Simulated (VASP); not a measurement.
Computed with PW91 GGA, VASP's PBE PAW potentials (set 64) (plane waves; VASP).

Input for VASP

File KPOINTS:
```
Automatic mesh
0
Gamma
7 7 10
```

INCAR:
```
SYSTEM = IrO2
PREC = Accurate; ENCUT = 520; LREAL = .False.
LASPH = .True.
EDIFF = 1E-7; NELM = 100; ALGO = Normal
LMAXMIX = 6
ISMEAR = 1; SIGMA = 0.1
GGA = 91
IBRION = 2; NSW = 30; ISIF = 4
EDIFFG = -0.01
LWAVE = .False.; LCHARG = .False.
```

POSCAR:
```
IrO2
1.0
  4.4544433615   0.0000000000   0.0000000000
  0.0000000000   4.4544433615   0.0000000000
  0.0000000000   0.0000000000   3.1261766558
Ir O
2 4
Direct
  0.0000000000   0.0000000000   0.0000000000
  0.5000000000   0.5000000000   0.5000000000
  0.3082941995   0.3082941995   0.0000000000
  0.8082941995   0.1917058005   0.5000000000
  0.1917058005   0.8082941995   0.5000000000
  0.6917058005   0.6917058005   0.0000000000
```

POTCAR, in this order: Ir O (PBE.64 set). Program: vasp_std.

Unless said otherwise, spin-orbit coupling is left out, though it shifts the bands of the heavy elements here.

**Question.** What does the run give for the energy per atom (σ→0), band gap (on the k-mesh)?

**Answer.** 
```
Quantity                                                     Value
------------------------  ----------------------------------------
energy per atom (σ→0)                               -7.044 eV/atom
band gap (on the k-mesh)  none (metal, semimetal or under 0.01 eV)
```

**OSZICAR**
```
...
   4 F= -.42264456E+02 E0= -.42264434E+02  d E =-.368766E-02
       N       E                     dE             d eps       ncg     rms          rms(c)
DAV:   1    -0.422644665022E+02   -0.10904E-04   -0.36028E-03  3002   0.470E-01    0.253E-02
DAV:   2    -0.422644664603E+02    0.41855E-07   -0.72711E-05  3993   0.778E-02    0.162E-02
DAV:   3    -0.422644646239E+02    0.18364E-05   -0.22378E-06  3918   0.115E-02    0.795E-03
DAV:   4    -0.422644642501E+02    0.37384E-06   -0.59763E-07  3374   0.605E-03    0.186E-03
DAV:   5    -0.422644642584E+02   -0.83533E-08   -0.42419E-08  1571   0.216E-03
   5 F= -.42264464E+02 E0= -.42264443E+02  d E =-.369625E-02
```

The compound is IrO2 in the rutile structure. This cell is one point of a volume scan, at 0.94 of the reference volume. Symmetry was kept, so distortions that lower it aren't found.
